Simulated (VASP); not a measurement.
The input files of a VASP run:

POSCAR:
```
SrTe
1
    3.3966000000     0.0000000000     3.3966000000
    0.0000000000     3.3966000000     3.3966000000
    3.3966000000     3.3966000000     0.0000000000
Sr Te
1 1
Direct
  0.0000000000   0.0000000000   0.0000000000
  0.5000000000   0.5000000000   0.5000000000
```

**INCAR**
```
SYSTEM = SrTe
PREC = Accurate
ENCUT = 400
EDIFF = 1E-6
NELM = 100
ALGO = Normal
LREAL = .FALSE.
LASPH = .TRUE.
ISMEAR = 0
SIGMA = 0.05
GGA = PE
LMAXMIX = 4
LWAVE = .FALSE.
LCHARG = .FALSE.
ISIF = 2
```

**KPOINTS**
```
Automatic mesh
0
Gamma
5 5 5
0 0 0
```

POTCAR, in this order: Sr_sv Te (PBE.64 set). Program: vasp_std.

The resulting files:

### standard output
```
 -----------------------------------------------------------------------------
|                                                                             |
|     EEEEEEE  RRRRRR   RRRRRR   OOOOOOO  RRRRRR      ###     ###     ###     |
|     E        R     R  R     R  O     O  R     R     ###     ###     ###     |
|     E        R     R  R     R  O     O  R     R     ###     ###     ###     |
|     EEEEE    RRRRRR   RRRRRR   O     O  RRRRRR       #       #       #      |
|     E        R   R    R   R    O     O  R   R                               |
|     E        R    R   R    R   O     O  R    R      ###     ###     ###     |
|     EEEEEEE  R     R  R     R  OOOOOOO  R     R     ###     ###     ###     |
|                                                                             |
|     ERROR: the triple product of the basis vectors is negative exchange     |
|     two basis vectors                                                       |
|                                                                             |
|       ---->  I REFUSE TO CONTINUE WITH THIS SICK JOB ... BYE!!! <----       |
|                                                                             |
 -----------------------------------------------------------------------------
```

Question: Read input and log: which fault does this run have?
(A) SIGMA is far too large
(B) LEPSILON was set for a metal
(C) the lattice vectors form a left-handed set
(D) ALGO = VeryFast starts from random orbitals with almost no delay (NELMDL = -1)

Answer: C, the lattice vectors form a left-handed set. VASP stops with an error: ERROR: the triple product of the basis vectors is negative exchange two basis vectors ----> I REFUSE TO CONTINUE WITH THIS SICK JOB ... BYE!!! <----

To mend it, correct POSCAR.
File POSCAR:
```
SrTe
1
    0.0000000000     3.3966000000     3.3966000000
    3.3966000000     0.0000000000     3.3966000000
    3.3966000000     3.3966000000     0.0000000000
Sr Te
1 1
Direct
  0.0000000000   0.0000000000   0.0000000000
  0.5000000000   0.5000000000   0.5000000000
```
The mended run (PBE GGA, plane waves, VASP's PBE PAW potentials (set 64)) converges, and its OSZICAR ends with
```
   1 F= -.82574255E+01 E0= -.82574255E+01  d E =-.150500E-19
```

The compound is SrTe in the rock salt structure. The cell was not relaxed at this level.
